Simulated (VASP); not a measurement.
Method: PBEsol GGA, VASP's PBE PAW potentials (set 64) (plane waves; VASP).

The input files of a VASP run:

**KPOINTS**
```
kpoints
0
Gamma
4 4 6
```

File POSCAR:
```
CrMoO4
1.0
  3.1582750000  -3.2658060000   0.0000000000
  3.1582750000   3.2658060000   0.0000000000
  0.0000000000   0.0000000000   2.8542010000
Cr Mo O
1 1 4
Cartesian
  0.0000000000   0.0000000000   0.0000000000
  3.1582750000   0.0000000000   1.4271005000
  1.2895236825  -0.0000000000   1.4271005000
  5.0270263175   0.0000000000   1.4271005000
  3.1582750000   1.3403520985   0.0000000000
  3.1582750000  -1.3403520985   0.0000000000
```

### INCAR
```
ENCUT  =  400   ! plane-wave cut-off (eV)
LASPH  =  .True.
LMAXMIX  =  4   ! l cut-off of mixed one-centre charges
ISMEAR  =  -1
NELM  =  100   ! most electronic steps
LCHARG  =  .False.
ISIF  =  2
SIGMA  =  0.136   ! width (eV)
SYSTEM  =  CrMoO4
EDIFF  =  1E-6   ! SCF stop (eV)
LREAL  =  .False.   ! projection in real space or not
GGA  =  PS   ! PBEsol
ISPIN  =  2   ! spin-polarised
PREC  =  Accurate
LWAVE  =  .False.
ALGO  =  Normal   ! blocked Davidson
LORBIT  =  11   ! lm-projected
```

POTCAR, in this order: Cr_pv Mo_sv O (PBE.64 set). Program: vasp_std. The INCAR's line for the spin-polarised start is left out here.

The run wrote:

OUTCAR:
```
 ion  position               nearest neighbor table
   1  0.000  0.000  0.000-   3 1.92   4 1.92   3 1.92   4 1.92   5 1.93   6 1.93
   2  0.500  0.500  0.500-   3 1.87   4 1.87   5 1.96   6 1.96   5 1.96   6 1.96
   3  0.204  0.204  0.500-   2 1.87   1 1.92   1 1.92
   4  0.796  0.796  0.500-   2 1.87   1 1.92   1 1.92
   5  0.295  0.705  0.000-   1 1.93   2 1.96   2 1.96
   6  0.705  0.295  0.000-   1 1.93   2 1.96   2 1.96
  LATTYP: Found a base centered orthorhombic cell.
 ALAT       =     6.3165500000
 B/A-ratio  =     1.0340473835
 C/A-ratio  =     0.4518607468
 Subroutine PRICEL returns:
 Original cell was already a primitive cell.
 Subroutine GETGRP returns: Found  8 space group operations
The static configuration has the point symmetry D_2h.
The dynamic configuration has the point symmetry D_2h.
The overall configuration has the point symmetry D_2h.
 Subroutine INISYM returns: Found  8 space group operations
 Subroutine IBZKPT returns following result:
 Found     28 irreducible k-points:

 Following reciprocal coordinates:
            Coordinates               Weight
  0.000000  0.000000  0.000000      1.000000
  0.250000 -0.000000  0.000000      4.000000
...
```

OSZICAR:
```
       N       E                     dE             d eps       ncg     rms          rms(c)
DAV:   1     0.496597821948E+03    0.49660E+03   -0.24785E+04  3704   0.134E+03
DAV:   2    -0.342363028629E+02   -0.53083E+03   -0.50899E+03  4384   0.438E+02
DAV:   3    -0.652324534786E+02   -0.30996E+02   -0.30549E+02  4157   0.116E+02
DAV:   4    -0.657470917932E+02   -0.51464E+00   -0.51230E+00  4676   0.149E+01
DAV:   5    -0.657579190731E+02   -0.10827E-01   -0.10821E-01  4499   0.198E+00    0.622E+01
DAV:   6    -0.643104894040E+02    0.14474E+01   -0.92753E+01  4448   0.744E+01    0.410E+01
DAV:   7    -0.630253340848E+02    0.12852E+01   -0.60485E+01  4150   0.112E+02    0.358E+01
DAV:   8    -0.552011515776E+02    0.78242E+01   -0.33189E+01  4322   0.295E+01    0.150E+01
DAV:   9    -0.542578993269E+02    0.94325E+00   -0.19657E+00  4004   0.124E+01    0.479E+00
DAV:  10    -0.543821961406E+02   -0.12430E+00   -0.26959E-01  4159   0.324E+00    0.468E+00
DAV:  11    -0.544601047504E+02   -0.77909E-01   -0.25217E-02  4975   0.899E-01    0.489E+00
DAV:  12    -0.545639413713E+02   -0.10384E+00   -0.30693E-02  4813   0.106E+00    0.473E+00
DAV:  13    -0.547533712736E+02   -0.18943E+00   -0.19659E-01  4822   0.280E+00    0.312E+00
DAV:  14    -0.547754856373E+02   -0.22114E-01   -0.57809E-02  4505   0.198E+00    0.204E+00
DAV:  15    -0.547766215812E+02   -0.11359E-02   -0.18463E-02  4309   0.922E-01    0.105E+00
DAV:  16    -0.547784403294E+02   -0.18187E-02   -0.51736E-03  4258   0.567E-01    0.400E-01
DAV:  17    -0.547787042899E+02   -0.26396E-03   -0.80661E-04  4451   0.219E-01    0.255E-01
DAV:  18    -0.547789540029E+02   -0.24971E-03   -0.11425E-04  4152   0.890E-02    0.156E-01
DAV:  19    -0.547791128825E+02   -0.15888E-03   -0.19110E-04  4605   0.124E-01    0.469E-02
DAV:  20    -0.547791248821E+02   -0.12000E-04   -0.47024E-05  4262   0.623E-02    0.306E-02
DAV:  21    -0.547791281602E+02   -0.32781E-05   -0.32290E-06  3666   0.124E-02    0.274E-02
DAV:  22    -0.547791348398E+02   -0.66796E-05   -0.22067E-06  2822   0.137E-02    0.797E-03
DAV:  23    -0.547791351273E+02   -0.28751E-06   -0.11560E-06  2636   0.792E-03
   1 F= -.54779135E+02 E0= -.54710291E+02  d E =-.137687E+00  mag=    -2.9229
```

**OUTCAR**
```
------------------------ aborting loop because EDIFF is reached ----------------------------------------
  FORCE on cell =-STRESS in cart. coord.  units (eV):
  Direction    XX          YY          ZZ          XY          YZ          ZX
  --------------------------------------------------------------------------------------
  Total        4.1036672      1.9479809      1.9611785     -0.0000000      0.0000000      0.0000000
  in kB      111.6677688     53.0078746     53.3670047     -0.0000000      0.0000000      0.0000000
  external PRESSURE =      72.6808827 kB  Pullay stress =       0.0000000 kB
  volume of cell :       58.88
      direct lattice vectors                 reciprocal lattice vectors
     3.158275000 -3.265806000  0.000000000     0.158314270 -0.153101562  0.000000000
     3.158275000  3.265806000  0.000000000     0.158314270  0.153101562  0.000000000
     0.000000000  0.000000000  2.854201000     0.000000000  0.000000000  0.350360749
 POSITION                                       TOTAL-FORCE (eV/Angst)
 -----------------------------------------------------------------------------------
      0.00000      0.00000      0.00000        -0.000000     -0.000000     -0.000000
      3.15828      0.00000      1.42710         0.000000     -0.000000     -0.000000
      1.28952      0.00000      1.42710        -1.121365     -0.000000     -0.000000
      5.02703      0.00000      1.42710         1.121365     -0.000000     -0.000000
      3.15828      1.34035      0.00000         0.000000      1.118164      0.000000
      3.15828     -1.34035      0.00000         0.000000     -1.118164     -0.000000
 -----------------------------------------------------------------------------------
    total drift:                                0.000000      0.000000     -0.000000
  FREE ENERGIE OF THE ION-ELECTRON SYSTEM (eV)
  ---------------------------------------------------
  free  energy   TOTEN  =       -54.7791351273 eV

  energy  without entropy=      -54.6414477436  energy(sigma->0) =      -54.71029144

 total charge

# of ion       s       p       d       tot
------------------------------------------
    1        0.325   6.420   4.139  10.884
    2        2.379   6.375   3.807  12.561
    3        1.592   3.527   0.000   5.119
    4        1.592   3.527   0.000   5.119
    5        1.591   3.511   0.000   5.102
    6        1.591   3.511   0.000   5.102
--------------------------------------------------
tot          9.070  26.872   7.946  43.888

 magnetization (x)

# of ion       s       p       d       tot
------------------------------------------
    1       -0.017  -0.026  -2.482  -2.525
    2       -0.004  -0.006  -0.250  -0.260
    3        0.002  -0.005   0.000  -0.003
    4        0.002  -0.005   0.000  -0.003
    5        0.001   0.005   0.000   0.007
    6        0.001   0.005   0.000   0.007
--------------------------------------------------
tot         -0.015  -0.031  -2.732  -2.777
```
(Selected blocks of OUTCAR.)

At this cut-off the stress carries a Pulay error, which pulls relaxed volumes low. The run has a spin-polarised start. Other spin orders were not tried in this run.

The structure comes from a computed database's CrMoO4 entry; how it stands against other phases isn't given here. The cell was not relaxed at this level: it is the entry's lattice scaled by 0.98, so its volume is 5.9 % smaller and the crystal is held compressed. The k-mesh is coarse (spacing up to 0.37 per Å, 2π included), so the numbers may not be converged in it.
